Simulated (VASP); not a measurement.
A convergence study with VASP on InP (zinc blende): a few settings are varied, all else stays as given below, so the limit is that of these other settings. The cell's lengths are 1 % over those of the tabulated start and one atom is moved, so it is off equilibrium.

```
InP
1.0
    0.00000     2.96435     2.96435
    2.96435     0.00000     2.96435
    2.96435     2.96435     0.00000
In P
1 1
Cartesian
  0.00000   0.00000   0.00000
  1.54277   1.48217   1.48217
```

Method: PBE GGA, VASP's PBE PAW potentials (set 64) (plane waves; VASP). The last row used: 550 eV cut-off, 7×7×7 Γ-centred mesh, Gaussian smearing of 0.050 eV, potentials In_d P.

```csv
setting,E (eV/atom),pressure (GPa),electronic steps
"ALGO = Normal, EDIFF = 1E-2",-4.1930,0.14,8
"ALGO = Normal, EDIFF = 1E-3",-4.1935,0.79,9
"ALGO = Normal, EDIFF = 1E-4",-4.1935,1.20,10
"ALGO = Normal, EDIFF = 1E-5",-4.1935,0.98,13
"ALGO = Normal, EDIFF = 1E-6",-4.1935,0.97,13
"ALGO = Normal, EDIFF = 1E-7",-4.1935,0.99,16
"ALGO = Normal, EDIFF = 1E-8",-4.1935,0.98,17
"ALGO = Normal, EDIFF = 1E-9",-4.1935,0.99,19
"ALGO = Fast, EDIFF = 1E-2",-4.1926,-1.01,8
"ALGO = Fast, EDIFF = 1E-3",-4.1935,0.84,10
"ALGO = Fast, EDIFF = 1E-4",-4.1935,1.03,11
"ALGO = Fast, EDIFF = 1E-5",-4.1936,0.94,13
"ALGO = Fast, EDIFF = 1E-6",-4.1936,0.97,15
"ALGO = Fast, EDIFF = 1E-7",-4.1935,0.98,22
"ALGO = Fast, EDIFF = 1E-8",-4.1935,0.98,32
"ALGO = Fast, EDIFF = 1E-9",-4.1935,0.98,34
"ALGO = All, EDIFF = 1E-2",-4.1926,0.82,10
"ALGO = All, EDIFF = 1E-3",-4.1935,1.17,12
"ALGO = All, EDIFF = 1E-4",-4.1935,1.01,13
"ALGO = All, EDIFF = 1E-5",-4.1935,1.04,15
"ALGO = All, EDIFF = 1E-6",-4.1935,1.00,17
"ALGO = All, EDIFF = 1E-7",-4.1935,0.99,22
"ALGO = All, EDIFF = 1E-8",-4.1935,0.99,22
"ALGO = All, EDIFF = 1E-9",-4.1935,0.99,22
```

Left out are rungs that failed or repeat a setting and relaxations that didn't move; long series are thinned to 24 rows.

The compound is InP in the zinc blende structure. The cell was not relaxed at this level, it is distorted from the ideal structure.
